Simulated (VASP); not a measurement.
# Sc12H (a cell with a defect) in VASP: notebook, part 2 of 2

VASP 6.6.1.

## Step 3: Single point, PBEsol

The input, INCAR:

```
SYSTEM = Sc12H
PREC = Accurate ; ENCUT = 520
EDIFF = 1E-6 ; ISMEAR = -1
SIGMA = 0.1 ; LREAL = .FALSE.
LASPH = .TRUE. ; NELM = 100
ALGO = Normal ; ISIF = 2
LWAVE = .FALSE. ; LCHARG = .FALSE.
GGA = PS ; NBANDS = 78
```

The input, KPOINTS:

```
Automatic mesh
0
G
  2 1 2
  0 0 0
```

The input, POSCAR:

```
Sc12H
1.0
    6.6200000000      0.0000000000      0.0000000000
   -4.9650000000      8.5996320000      0.0000000000
    0.0000000000      0.0000000000      5.2761400000
Sc H
12 1
Direct
   -0.0322548029      0.0000348852      0.0210760139
    0.1866544497      0.2299400719      0.4895245388
    0.0197002267      0.3633062438      0.0223458816
    0.1313208613      0.5302203629      0.5281512621
   -0.0175607904      0.6683076671      0.0128503034
    0.1647405543      0.8903287955      0.4723149879
    0.4609287635      0.0037559747      0.0070885155
    0.6919041845      0.1973223971      0.4800479138
    0.5384014771      0.3524104287      0.0184036057
    0.6972421059      0.5602100183      0.5047060920
    0.5056926448      0.6628772022     -0.0401998431
    0.7084581057      0.8742583404      0.4893160530
    0.4829610555      0.6643307528      0.5818079126
```

Potentials or basis: VASP PAW PBE potentials, release 64 (Sc_sv, H).

The run is started by

```
$ cat potpaw_PBE.64/Sc_sv/POTCAR potpaw_PBE.64/H/POTCAR > POTCAR
$ mpirun -np 1 vasp_std > vasp.out
```

OUTCAR:

```text
SYSTEM = Sc12H
   PREC = Accurate
   ENCUT = 520
   EDIFF = 1E-6
   ISMEAR = -1
   LREAL = .FALSE.
   LASPH = .TRUE.
   NELM = 100
   ISIF = 2
   GGA = PS

 ion  position               nearest neighbor table
   1  0.968  0.000  0.021-  12 2.91   6 3.16   2 3.18  12 3.20  11 3.23   7 3.25   5 3.34   7 3.37

   2  0.187  0.230  0.490-   8 3.13   1 3.18   4 3.19   9 3.20   3 3.24   6 3.30  10 3.33  12 3.36

   3  0.020  0.363  0.022-   4 2.98   4 3.03   8 3.11  11 3.12   9 3.13   5 3.16   2 3.24
[... 548 lines left out ...]
 VOLUME and BASIS-vectors are now :
 -----------------------------------------------------------------------------
  energy-cutoff  :      520.00
  volume of cell :      300.37
      direct lattice vectors                 reciprocal lattice vectors
     6.620000000  0.000000000  0.000000000     0.151057402  0.087213034  0.000000000
    -4.965000000  8.599632000  0.000000000     0.000000000  0.116284046  0.000000000
     0.000000000  0.000000000  5.276140000     0.000000000  0.000000000  0.189532499

 POSITION                                       TOTAL-FORCE (eV/Angst)
 -----------------------------------------------------------------------------------
      6.40630      0.00030      0.11120         0.371700      0.325217     -0.793635
      0.09400      1.97740      2.58280         0.385338     -0.262312      0.513710
     -1.67340      3.12430      0.11790         0.220488     -0.979486     -0.201592
     -1.76320      4.55970      2.78660         0.563620      0.821931     -0.378967
      3.18560      5.74720      0.06780         0.314773      0.464490     -0.217456
     -3.32990      7.65650      2.49200         0.486657      0.091478      0.770687
      3.03270      0.03230      0.03740         0.822586     -0.211562     -0.533591
      3.60070      1.69690      2.53280        -0.493943      0.445074      0.511575
      1.81450      3.03060      0.09710        -0.309849     -0.568394     -0.472729
      1.83430      4.81760      2.66290        -0.840542     -0.482357      0.033271
      0.05650      5.70050      5.06404        -0.378012      0.160817      0.701618
      0.34930      7.51830      2.58170        -1.415593      0.705965      0.100387
     -0.10120      5.71300      3.06970         0.272777     -0.510861     -0.033278
 -----------------------------------------------------------------------------------
    total drift:                               -0.000488      0.000083     -0.000044

  FREE ENERGIE OF THE ION-ELECTRON SYSTEM (eV)
  ---------------------------------------------------
  free  energy   TOTEN  =       -82.2983994194 eV

  energy  without entropy=      -81.5901787399  energy(sigma->0) =      -81.94428908
```

OSZICAR:

```text
N       E                     dE             d eps       ncg     rms          rms(c)
DAV:   1     0.315355357780E+04    0.31536E+04   -0.56550E+04   624   0.180E+03
DAV:   2     0.179290885963E+03   -0.29743E+04   -0.29510E+04   920   0.866E+02
DAV:   3    -0.746903487491E+02   -0.25398E+03   -0.24802E+03  1006   0.366E+02
DAV:   4    -0.913256725852E+02   -0.16635E+02   -0.15669E+02  1032   0.702E+01
DAV:   5    -0.924763013927E+02   -0.11506E+01   -0.10960E+01  1032   0.170E+01    0.206E+01
DAV:   6    -0.836528229534E+02    0.88235E+01   -0.24170E+01   800   0.300E+01    0.650E+00
DAV:   7    -0.833274464530E+02    0.32538E+00   -0.11759E+01   856   0.180E+01    0.530E+00
DAV:   8    -0.823584629495E+02    0.96898E+00   -0.54750E+00   968   0.110E+01    0.203E+00
DAV:   9    -0.823507262785E+02    0.77367E-02   -0.90129E-01   896   0.573E+00    0.151E+00
DAV:  10    -0.823049760318E+02    0.45750E-01   -0.33468E-01   896   0.363E+00    0.601E-01
DAV:  11    -0.823001735491E+02    0.48025E-02   -0.72969E-02   856   0.203E+00    0.328E-01
DAV:  12    -0.822986622565E+02    0.15113E-02   -0.20366E-02   856   0.107E+00    0.172E-01
DAV:  13    -0.822983927181E+02    0.26954E-03   -0.53874E-03   896   0.551E-01    0.913E-02
DAV:  14    -0.822984180740E+02   -0.25356E-04   -0.13354E-03  1048   0.261E-01    0.535E-02
DAV:  15    -0.822983955223E+02    0.22552E-04   -0.38516E-04   856   0.158E-01    0.240E-02
DAV:  16    -0.822984003829E+02   -0.48606E-05   -0.82582E-05  1016   0.619E-02    0.100E-02
DAV:  17    -0.822983999764E+02    0.40648E-06   -0.27888E-05   784   0.356E-02    0.583E-03
DAV:  18    -0.822983994194E+02    0.55700E-06   -0.95786E-06   624   0.187E-02
   1 F= -.82298399E+02 E0= -.81944289E+02  d E =-.708221E+00
```

stdout:

```text
POSCAR found type information on POSCAR ScH
 POSCAR found :  2 types and      13 ions
 scaLAPACK will be used
 -----------------------------------------------------------------------------
|                                                                             |
|                                                                             |
|     You enforced a specific xc type in the INCAR file but a different       |
|     I HOPE YOU KNOW WHAT YOU ARE DOING!                                     |
|                                                                             |
 -----------------------------------------------------------------------------

 LDA part: xc-table for (Slater+PW92), standard interpolation
 POSCAR, INCAR and KPOINTS ok, starting setup
 FFT: planning ... GRIDC
 FFT: planning ... GRID_SOFT
 FFT: planning ... GRID
 WAVECAR not read
 entering main loop
```

It took 2.2 min on 1 thread of Intel Xeon Platinum 8488C (Sapphire Rapids), shared host; peak memory 0.4 GiB.

Results:

| Property | Result |
| --- | --- |
| Free energy | -82.2984 eV |
| Pressure | -1.2 GPa |
| Largest force | 1.585 eV/Å |

Forces on the atoms (eV/Å):
```
Sc   0.372  0.325 -0.794
Sc   0.385 -0.262  0.514
Sc   0.220 -0.979 -0.202
Sc   0.564  0.822 -0.379
Sc   0.315  0.464 -0.217
Sc   0.487  0.091  0.771
Sc   0.823 -0.212 -0.534
Sc  -0.494  0.445  0.512
Sc  -0.310 -0.568 -0.473
Sc  -0.841 -0.482  0.033
Sc  -0.378  0.161  0.702
Sc  -1.416  0.706  0.100
H    0.273 -0.511 -0.033
```

Caveat: the k points lie up to 0.73 Å⁻¹ apart; the PAW data sets were made with another functional, which shifts forces and pressure a little.

## Step 4: Single point, PBEsol

Changes to INCAR since step 3:

```diff
@@ -4,3 +4,3 @@
 SIGMA = 0.1 ; LREAL = .FALSE.
-LASPH = .TRUE. ; NELM = 100
+LASPH = .TRUE. ; NELM = 80
 ALGO = Normal ; ISIF = 2
```

The input, KPOINTS:

```
regular mesh
0
G
  2 1 2
  0 0 0
```

The input, POSCAR:

```
Sc12H
1.0
    6.6200000000      0.0000000000      0.0000000000
   -4.9650000000      8.5996320000      0.0000000000
    0.0000000000      0.0000000000      5.2761400000
Sc H
12 1
Direct
   -0.0187400640     -0.0056514046      0.0158449169
    0.1797742994      0.2057413620      0.5433517685
   -0.0139304702      0.3275488998      0.0129829762
    0.1730596129      0.5466978122      0.5086104614
    0.0275375586      0.6665052644      0.0076381597
    0.1765947791      0.8814214376      0.4892212868
    0.4359320099     -0.0280825970     -0.0321636651
    0.7049689669      0.2215094785      0.5202667101
    0.5413879491      0.3380842343      0.0317466936
    0.6829527554      0.5499188802      0.5077196587
    0.5241744826      0.6795639627      0.0224596011
    0.6791731177      0.8718280038      0.4897140713
    0.4960738083      0.6535163365      0.3768285148
```

The run is started by

```
$ cat potpaw_PBE.64/Sc_sv/POTCAR potpaw_PBE.64/H/POTCAR > POTCAR
$ mpirun -np 1 vasp_std > vasp.out
```

Wall time 2.5 min (1 thread of Intel Xeon Platinum 8488C (Sapphire Rapids), shared host); peak memory 0.39 GiB.

Results (log left out):

```yaml
Free_energy: -82.6889 eV
Pressure: -1.7 GPa
Largest_force: 1.882 eV/Å
```

Forces in eV/Å, atoms in the order of the input:
```
Sc   0.170 -0.015 -0.138
Sc   0.247  0.464 -0.355
Sc   0.971 -0.010  0.142
Sc   0.234  0.031  0.019
Sc  -0.804 -0.410 -0.065
Sc  -0.231 -0.106 -0.203
Sc   1.323  1.283  0.382
Sc  -0.571 -0.547 -0.029
Sc  -0.897 -0.375 -0.228
Sc  -0.081  0.041  0.069
Sc  -0.068 -0.846 -0.762
Sc  -0.594  0.649  0.494
H    0.302 -0.161  0.676
```

Stress tensor (GPa, compression positive):
```
-2.64  0.79 -0.08
 0.79 -0.76  0.35
-0.08  0.35 -1.61
```

Levels at points of the mesh, in eV from the Fermi level:
```
           k point  band 63  band 64  band 65  band 66  band 67  band 68  band 69  band 70
(0.00, 0.00, 0.00)    -0.53    -0.49    -0.46    -0.38    -0.37    -0.17    -0.06     0.08
(0.50, 0.00, 0.00)    -0.52    -0.49    -0.39    -0.34    -0.26    -0.16     0.06     0.18
(0.00, 0.00, 0.50)    -0.08    -0.04     0.02     0.07     0.13     0.15     0.21     0.31
(0.50, 0.00, 0.50)    -0.08    -0.05    -0.03     0.13     0.17     0.18     0.24     0.30
```

Caveat: the k points lie up to 0.73 Å⁻¹ apart; the PAW data sets were made with another functional, which shifts forces and pressure a little.

## Step 5: Single point, PBEsol

The input, INCAR:

```
PREC     = Accurate       # precision mode
ENCUT    = 520            # plane-wave cutoff, eV
EDIFF    = 1E-6           # SCF threshold, eV
ISMEAR   = -1             # smearing method
SIGMA    = 0.1            # smearing width, eV
LREAL    = F              # projectors in reciprocal space
LASPH    = T              # aspherical terms in the spheres
NELM     = 60             # most SCF steps
ALGO     = Normal         # electronic algorithm
ISIF     = 2              # what is computed and relaxed
LWAVE    = F              # write WAVECAR
LCHARG   = T              # write CHGCAR
GGA      = PS             # functional
LELF     = T              # ELF
LVHAR    = T            
NBANDS   = 78             # bands
```

The input, KPOINTS:

```
regular mesh
0
Gamma
  2 1 2
```

The input, POSCAR:

```
Sc12H
1.0
    6.6200000000      0.0000000000      0.0000000000
   -4.9650000000      8.5996320000      0.0000000000
    0.0000000000      0.0000000000      5.2761400000
Sc H
12 1
Direct
   -0.0019724176     -0.0260941398     -0.0107275395
    0.1878590705      0.2156952763      0.5692987677
    0.0072643205      0.3050130517      0.0116562487
    0.1868337111      0.5466745554      0.4753285546
    0.0400812904      0.6521325564      0.0308748441
    0.1653235600      0.8813981808      0.4718411566
    0.5023101023     -0.0113609513     -0.0596079710
    0.6761870192      0.2199512723      0.5626082704
    0.5019723386      0.3169903084      0.0445211840
    0.6972342806      0.5670475202      0.5071889677
    0.5105175769      0.6426437782      0.0309317039
    0.6379525072      0.8834331516      0.5026591410
    0.5326073533      0.6750172566      0.4284382143
```

Potentials or basis: VASP PAW PBE potentials, release 64 (Sc_sv, H).

The run is started by

```
$ cat potpaw_PBE.64/Sc_sv/POTCAR potpaw_PBE.64/H/POTCAR > POTCAR
$ mpirun -np 1 vasp_std > vasp.out
```

OUTCAR:

```text
PREC = Accurate
   ENCUT = 520
   EDIFF = 1E-6
   ISMEAR = -1
   LREAL = F
   LASPH = T
   NELM = 60
   ISIF = 2
   GGA = PS

 ion  position               nearest neighbor table
   1  0.998  0.974  0.989-   2 3.04   6 3.09   6 3.25   3 3.26  11 3.27   7 3.28  12 3.31   5 3.35
                             7 3.37   9 3.38  12 3.42
   2  0.188  0.216  0.569-   3 2.95   1 3.04   9 3.09   8 3.21   6 3.29   9 3.30   4 3.33   8 3.41

   3  0.007  0.305  0.012-   2 2.95   8 3.05   4 3.21   9 3.22   1 3.26   7 3.27  11 3.34   5 3.35
                             9 3.41
   4  0.187  0.547  0.475-  13 2.00   5 2.93  11 2.99  12 3.18   3 3.21  10 3.29   2 3.33   8 3.35
                            10 3.35   6 3.40   5 3.41
   5  0.040  0.652  0.031-   4 2.93   6 3.07  11 3.16  10 3.20   7 3.25   3 3.35   1 3.35  10 3.40
                             4 3.41
   6  0.165  0.881  0.472-   5 3.07   1 3.09  10 3.12  12 3.12   7 3.14   1 3.25   2 3.29   4 3.40
                             7 3.41   8 3.41
   7  0.502  0.989  0.940-   8 2.82  12 2.86   6 3.14   5 3.25   3 3.27   1 3.28   9 3.31   1 3.37
                             6 3.41  12 3.41
   8  0.676  0.220  0.563-   7 2.82   3 3.05   9 3.14   2 3.21  12 3.24   9 3.29   4 3.35  10 3.39
                             6 3.41   2 3.41
   9  0.502  0.317  0.045-   2 3.09   8 3.14  11 3.21   3 3.22  10 3.25   8 3.29   2 3.30   7 3.31
                             1 3.38   3 3.41
  10  0.697  0.567  0.507-  13 1.92  11 3.06   6 3.12   5 3.20   9 3.25  11 3.26   4 3.29   4 3.35
                            12 3.36   8 3.39   5 3.40
  11  0.511  0.643  0.031-  13 2.12   4 2.99  10 3.06   5 3.16   9 3.21  12 3.26  10 3.26   1 3.27
                             3 3.34
  12  0.638  0.883  0.503-  13 1.87   7 2.86   6 3.12   4 3.18   8 3.24  11 3.26   1 3.31  10 3.36
                             7 3.41   1 3.42
  13  0.533  0.675  0.428-  12 1.87  10 1.92   4 2.00  11 2.12

  LATTYP: Found a simple monoclinic cell.
 ALAT       =     6.6200000000
 B/A-ratio  =     0.7970000000
 C/A-ratio  =     1.3228756170
 COS(beta)  =    -0.1889822420

  Lattice vectors:

 A1 = (   6.6200000000,   0.0000000000,   0.0000000000)
[... 162 lines left out ...]
  energy-cutoff  :      520.00
  volume of cell :      300.37
 maximum number of plane-waves:      8104
 NGX is ok and might be reduce to    50
   NGX = 25   NGY = 37   NGZ = 19

 number of electron     133.0000000 magnetization

 Free energy of the ion-electron system (eV)
  ---------------------------------------------------
  ext. energy  EPLUGINS =         0.00000000
  ---------------------------------------------------
  free energy    TOTEN  =       -82.50760949 eV

  energy without entropy =      -81.80908313  energy(sigma->0) =      -82.15834631

 E-fermi :   3.5557     XC(G=0):  -9.9449

 val. band max:        3.5491597920   @ k =   0.5000   0.0000   0.5000
 cond. band min:       3.5614408395   @ k =   0.0000   0.0000   0.5000
 fundamental gap:      0.0122810475
 Fermi energy:         3.5556569670

 k-point     1 :       0.0000    0.0000    0.0000
  band No.  band energies     occupation
      1     -45.7371      2.00000
      2     -45.7038      2.00000
      3     -45.6727      2.00000
      4     -45.6629      2.00000
      5     -45.6440      2.00000
      6     -45.6380      2.00000
[... 313 lines left out ...]
     77       4.4405      0.00029
     78       4.5243      0.00012

------------------------ aborting loop because EDIFF is reached ----------------------------------------

  FORCE on cell =-STRESS in cart. coord.  units (eV):
  Direction    XX          YY          ZZ          XY          YZ          ZX
  --------------------------------------------------------------------------------------
  -------------------------------------------------------------------------------------
  Total       -2.6643044     -3.7949975     -1.6773014     -1.7876840      0.0469896     -0.3875787
  in kB      -14.2115111    -20.2426756     -8.9467958     -9.5355814      0.2506445     -2.0673607
  external PRESSURE =     -14.4669942 kB  Pullay stress =       0.0000000 kB

 VOLUME and BASIS-vectors are now :
 -----------------------------------------------------------------------------
  energy-cutoff  :      520.00
  volume of cell :      300.37
      direct lattice vectors                 reciprocal lattice vectors
     6.620000000  0.000000000  0.000000000     0.151057402  0.087213034  0.000000000
    -4.965000000  8.599632000  0.000000000     0.000000000  0.116284046  0.000000000
     0.000000000  0.000000000  5.276140000     0.000000000  0.000000000  0.189532499

 POSITION                                       TOTAL-FORCE (eV/Angst)
 -----------------------------------------------------------------------------------
      1.77150      8.37523      5.21954        -0.242331      0.142331      0.076076
      0.17270      1.85490      3.00370        -0.110193     -0.109958     -0.834667
     -1.46630      2.62300      0.06150        -0.358219      0.393378      0.696859
     -1.47740      4.70120      2.50790        -0.090466     -0.391659      1.083801
     -2.97250      5.60810      0.16290        -0.518497     -0.032855     -0.956558
     -3.28170      7.57970      2.48950         0.269128      0.218970      0.265762
     -1.58330      8.50193      4.96164        -0.400655     -0.173173      1.417559
      3.38430      1.89150      2.96840         0.074128      0.124872     -1.091696
      1.74920      2.72600      0.23490         0.274470      0.063214      0.302874
      1.80030      4.87640      2.67600         0.399616     -0.677382      0.525862
      0.18890      5.52650      0.16320        -0.019233      0.533782     -0.393037
     -0.16300      7.59720      2.65210         0.941937      0.538886     -0.676822
      0.17440      5.80490      2.26050        -0.219686     -0.630405     -0.416013
 -----------------------------------------------------------------------------------
    total drift:                                0.000201      0.000612     -0.000065

  FREE ENERGIE OF THE ION-ELECTRON SYSTEM (eV)
  ---------------------------------------------------
  free  energy   TOTEN  =       -82.5076094944 eV

  energy  without entropy=      -81.8090831318  energy(sigma->0) =      -82.15834631
```

stdout:

```text
POSCAR found type information on POSCAR ScH
 POSCAR found :  2 types and      13 ions
 scaLAPACK will be used
 -----------------------------------------------------------------------------
|                                                                             |
|                                                                             |
|     You enforced a specific xc type in the INCAR file but a different       |
|     I HOPE YOU KNOW WHAT YOU ARE DOING!                                     |
|                                                                             |
 -----------------------------------------------------------------------------

 LDA part: xc-table for (Slater+PW92), standard interpolation
 POSCAR, INCAR and KPOINTS ok, starting setup
 FFT: planning ... GRIDC
 FFT: planning ... GRID_SOFT
 FFT: planning ... GRID
 WAVECAR not read
 entering main loop
```

It took 2.3 min on 1 thread of Intel Xeon Platinum 8488C (Sapphire Rapids), shared host; peak memory 0.41 GiB.

Results:

* Free energy: -82.5076 eV
* Pressure: -1.4 GPa
* Largest force: 1.483 eV/Å

Forces in eV/Å, atoms in the order of the input:
```
Sc  -0.242  0.142  0.076
Sc  -0.110 -0.110 -0.835
Sc  -0.358  0.393  0.697
Sc  -0.090 -0.392  1.084
Sc  -0.518 -0.033 -0.957
Sc   0.269  0.219  0.266
Sc  -0.401 -0.173  1.418
Sc   0.074  0.125 -1.092
Sc   0.274  0.063  0.303
Sc   0.400 -0.677  0.526
Sc  -0.019  0.534 -0.393
Sc   0.942  0.539 -0.677
H   -0.220 -0.630 -0.416
```

Stress tensor (GPa, compression positive):
```
-1.42 -0.95 -0.21
-0.95 -2.02  0.03
-0.21  0.03 -0.89
```

Caveat: the k points lie up to 0.73 Å⁻¹ apart; the PAW data sets were made with another functional, which shifts forces and pressure a little.
